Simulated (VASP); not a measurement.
Input:

```
CELL_PARAMETERS angstrom
      3.16968     0.00000     0.00000
      0.00000     3.16968     0.00000
      0.00000     0.00000    28.49011
ATOMIC_POSITIONS crystal
  Nb 0.00000 0.50000 0.30333
  Nb 0.50000 0.00000 0.38200
  Nb 0.00000 0.50000 0.46066
  Nb 0.50000 0.00000 0.53934
  Nb 0.00000 0.50000 0.61800
  Nb 0.50000 0.00000 0.69667
  C  0.00000 0.50000 0.38200
  C  0.50000 0.00000 0.30333
  C  0.00000 0.50000 0.53934
  C  0.50000 0.00000 0.46066
  C  0.00000 0.50000 0.69667
  C  0.50000 0.00000 0.61800
```

The numbers are results of PBE GGA, VASP's PBE PAW potentials (set 64) (plane waves; VASP), not measurements. Settings: PREC = Normal, EDIFF = 1E-5, 450 eV cut-off, 9×9×1 Γ-centred mesh, first-order Methfessel-Paxton smearing of 0.10 eV, potentials Nb_sv C.

Question: The ions are relaxed. Predict the relaxed structure.

Answer: 
```
CELL_PARAMETERS angstrom
      3.16968     0.00000     0.00000
      0.00000     3.16968     0.00000
      0.00000     0.00000    28.49011
ATOMIC_POSITIONS crystal
  Nb 0.00000 0.50000 0.30843
  Nb 0.50000 0.00000 0.38336
  Nb 0.00000 0.50000 0.45973
  Nb 0.50000 0.00000 0.54027
  Nb 0.00000 0.50000 0.61664
  Nb 0.50000 0.00000 0.69157
  C  0.00000 0.50000 0.38128
  C  0.50000 0.00000 0.30196
  C  0.00000 0.50000 0.53861
  C  0.50000 0.00000 0.46139
  C  0.00000 0.50000 0.69804
  C  0.50000 0.00000 0.61872
```

Question: How much energy does the relaxation gain?

Answer: The energy (σ→0) changes by -42.5 meV/atom, in 13 ionic steps.

The cell is a thin slab with vacuum, built from NbC (rock salt): (100) face.
